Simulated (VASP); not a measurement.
VASP runs on HfC (rock salt) share one base input (PBE GGA, plane waves, VASP's PBE PAW potentials (set 64)) and change the settings named in each case.

**KPOINTS**
```
Regular mesh
0
gamma
  12 12 12
0 0 0
```

POSCAR:
```
HfC
1
    0.0000000000     2.3200000000     2.3200000000
    2.3200000000     0.0000000000     2.3200000000
    2.3200000000     2.3200000000     0.0000000000
Hf C
1 1
Direct
  0.0000000000   0.0000000000   0.0000000000
  0.5000000000   0.5000000000   0.5000000000
```

INCAR:
```
SYSTEM  =  HfC
PREC  =  Accurate; ENCUT  =  520; LREAL  =  F
LASPH  =  T
EDIFF  =  1E-6; NELM  =  100; ALGO  =  Normal
LMAXMIX  =  6
ISMEAR  =  1; SIGMA  =  0.1
GGA  =  PE
ISIF  =  2
LWAVE  =  F; LCHARG  =  F
```

POTCAR, in this order: Hf_pv C (PBE.64 set). Program: vasp_std.

| change | pressure (GPa) | electronic steps |
|---|---|---|
| base run | 1.15 | 13 |
| NBANDS = 8 | 1.15 | 13 |
| NBANDS = 9 | 1.15 | 13 |
| NBANDS = 15 | 1.13 | 12 |
| NBANDS = 22 | 1.18 | 12 |

The compound is HfC in the rock salt structure. The cell was not relaxed at this level. The free energy is -21.04548 eV in all five runs, so the small, irregular differences in pressure are noise left by the electronic convergence, not a physical effect of the number of bands.
